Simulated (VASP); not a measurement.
# ZnO: band edges against strain on one scale

ZnO, interface, 64 atoms in the cell. PBE, strained superlattice; PAW potentials Zn, O (PBE set).

Units of each material: 4; Strain of each half: 0.01.

## Input

INCAR.step1:
```
SYSTEM = ZnO
PREC     = Accurate       ! precision mode
ENCUT    = 600            ! plane-wave cutoff, eV
EDIFF    = 1E-7           ! SCF threshold, eV
ISMEAR   = 0              ! smearing method
SIGMA    = 0.05           ! smearing width, eV
ALGO     = Normal         ! electronic algorithm
LREAL    = .False.        ! projectors in reciprocal space
LASPH    = .True.         ! aspherical terms in the spheres
NELM     = 100            ! most SCF steps
LWAVE    = .False.        ! write WAVECAR
LCHARG   = .False.        ! write CHGCAR
IBRION   = 2              ! ionic algorithm
NSW      = 30             ! ionic steps
ISIF     = 3              ! what is computed and relaxed
EDIFFG   = -0.005         ! ionic threshold
KPAR     = 4             
```

INCAR.step2, as INCAR.step1 but for:
```
- ENCUT = 600
- EDIFF = 1E-7
- IBRION = 2
- NSW = 30
- ISIF = 3
- EDIFFG = -0.005
+ ENCUT = 500
+ EDIFF = 1E-6
+ LVHAR = .True.
```

INCAR.step4, as INCAR.step2 but for:
```
+ NCORE = 1
```

KPOINTS.step1:
```
k-points
0
Gamma
  8 8 5
```

KPOINTS.step2:
```
k-points
0
Gamma
  5 7 4
```

KPOINTS.step4:
```
k-points
0
Gamma
  5 7 1
```

POSCAR.step1:
```
ZnO
1.0
    3.2493080000      0.0000000000      0.0000000000
   -1.6246540000      2.8139832700      0.0000000000
    0.0000000000      0.0000000000      5.2057090000
Zn O
2 2
Direct
    0.6666666700      0.3333333300      0.0000000000
    0.3333333300      0.6666666700      0.5000000000
    0.3333333300      0.6666666700      0.8790100000
    0.6666666700      0.3333333300      0.3790100000
```

POSCAR.step2:
```
ZnO
1.0
    5.3024725685      0.0000000000      0.0000000000
    0.0000000000      3.2861331897      0.0000000000
    0.0000000000      0.0000000000      5.6348321430
Zn O
4 4
Direct
    0.9999368280      0.5000000050      0.1666666650
    0.4999368280      0.0000000000      0.3333333350
    0.9999368280      0.0000000050      0.6666666650
    0.4999368280      0.4999999950      0.8333333350
    0.3790731720      0.5000000050      0.1666666650
    0.8790731720      0.0000000000      0.3333333350
    0.3790731720      0.0000000050      0.6666666650
    0.8790731720      0.4999999950      0.8333333350
```

POSCAR.step3:
```
ZnO
1.0
    5.3024725685      0.0000000000      0.0000000000
    0.0000000000      3.2861331897      0.0000000000
    0.0000000000      0.0000000000      5.7486671358
Zn O
4 4
Direct
    0.9999368280      0.5000000050      0.1666666650
    0.4999368280      0.0000000000      0.3333333350
    0.9999368280      0.0000000050      0.6666666650
    0.4999368280      0.4999999950      0.8333333350
    0.3790731720      0.5000000050      0.1666666650
    0.8790731720      0.0000000000      0.3333333350
    0.3790731720      0.0000000050      0.6666666650
    0.8790731720      0.4999999950      0.8333333350
```

POSCAR.step4:
```
ZnO
1.0
    5.3024725685      0.0000000000      0.0000000000
    0.0000000000      3.2861331897      0.0000000000
    0.0000000000      0.0000000000     45.5339971152
Zn O
32 32
Direct
    0.9999368280      0.5000000050      0.0206250000
    0.4999368280      0.0000000000      0.0412500000
    0.9999368280      0.0000000050      0.0825000000
    0.4999368280      0.4999999950      0.1031250000
    0.9999368280      0.5000000050      0.1443750000
    0.4999368280      0.0000000000      0.1650000000
    0.9999368280      0.0000000050      0.2062500000
    0.4999368280      0.4999999950      0.2268750000
    0.9999368280      0.5000000050      0.2681250000
    0.4999368280      0.0000000000      0.2887500000
    0.9999368280      0.0000000050      0.3300000000
    0.4999368280      0.4999999950      0.3506250000
    0.9999368280      0.5000000050      0.3918750000
    0.4999368280      0.0000000000      0.4125000000
    0.9999368280      0.0000000050      0.4537500000
    0.4999368280      0.4999999950      0.4743750000
    0.9999368280      0.5000000050      0.5160416660
    0.4999368280      0.0000000000      0.5370833340
    0.9999368280      0.0000000050      0.5791666660
    0.4999368280      0.4999999950      0.6002083340
    0.9999368280      0.5000000050      0.6422916660
    0.4999368280      0.0000000000      0.6633333340
    0.9999368280      0.0000000050      0.7054166660
    0.4999368280      0.4999999950      0.7264583340
    0.9999368280      0.5000000050      0.7685416660
    0.4999368280      0.0000000000      0.7895833340
    0.9999368280      0.0000000050      0.8316666660
    0.4999368280      0.4999999950      0.8527083340
    0.9999368280      0.5000000050      0.8947916660
    0.4999368280      0.0000000000      0.9158333340
    0.9999368280      0.0000000050      0.9579166660
    0.4999368280      0.4999999950      0.9789583340
    0.3790731720      0.5000000050      0.0206250000
    0.8790731720      0.0000000000      0.0412500000
    0.3790731720      0.0000000050      0.0825000000
    0.8790731720      0.4999999950      0.1031250000
    0.3790731720      0.5000000050      0.1443750000
    0.8790731720      0.0000000000      0.1650000000
    0.3790731720      0.0000000050      0.2062500000
    0.8790731720      0.4999999950      0.2268750000
    0.3790731720      0.5000000050      0.2681250000
    0.8790731720      0.0000000000      0.2887500000
    0.3790731720      0.0000000050      0.3300000000
    0.8790731720      0.4999999950      0.3506250000
    0.3790731720      0.5000000050      0.3918750000
    0.8790731720      0.0000000000      0.4125000000
    0.3790731720      0.0000000050      0.4537500000
    0.8790731720      0.4999999950      0.4743750000
    0.3790731720      0.5000000050      0.5160416660
    0.8790731720      0.0000000000      0.5370833340
    0.3790731720      0.0000000050      0.5791666660
    0.8790731720      0.4999999950      0.6002083340
    0.3790731720      0.5000000050      0.6422916660
    0.8790731720      0.0000000000      0.6633333340
    0.3790731720      0.0000000050      0.7054166660
    0.8790731720      0.4999999950      0.7264583340
    0.3790731720      0.5000000050      0.7685416660
    0.8790731720      0.0000000000      0.7895833340
    0.3790731720      0.0000000050      0.8316666660
    0.8790731720      0.4999999950      0.8527083340
    0.3790731720      0.5000000050      0.8947916660
    0.8790731720      0.0000000000      0.9158333340
    0.3790731720      0.0000000050      0.9579166660
    0.8790731720      0.4999999950      0.9789583340
```

Commands (each step's output is kept before the next begins):
```
cat potpaw_PBE.64/Zn/POTCAR potpaw_PBE.64/O/POTCAR > POTCAR
cp INCAR.step1 INCAR
cp KPOINTS.step1 KPOINTS
cp POSCAR.step1 POSCAR
mpirun -np 4 vasp_std > vasp.out
rm WAVECAR CHG
cp INCAR.step2 INCAR
cp KPOINTS.step2 KPOINTS
cp POSCAR.step2 POSCAR
mpirun -np 4 vasp_std > vasp.out
rm WAVECAR CHG
cp POSCAR.step3 POSCAR
mpirun -np 4 vasp_std > vasp.out
rm WAVECAR CHG
cp INCAR.step4 INCAR
cp KPOINTS.step4 KPOINTS
cp POSCAR.step4 POSCAR
mpirun -np 4 vasp_std > vasp.out
```

## Result

- Valence top per relative strain along the stack (eV): -0.78
- Conduction bottom per relative strain (eV): -1.61
- Valence top by core potentials (eV): -0.79

Limits: the edges are the highest filled and the lowest empty level on the mesh run, without spin-orbit coupling; the atoms keep their relative places in the strained layers; where strain splits an edge, another branch can lead in the pressed half than in the stretched one.

VASP 6.6.1 took 2409 s on 4 cores (AMD EPYC 9R14 (Zen 4)), a shared host.
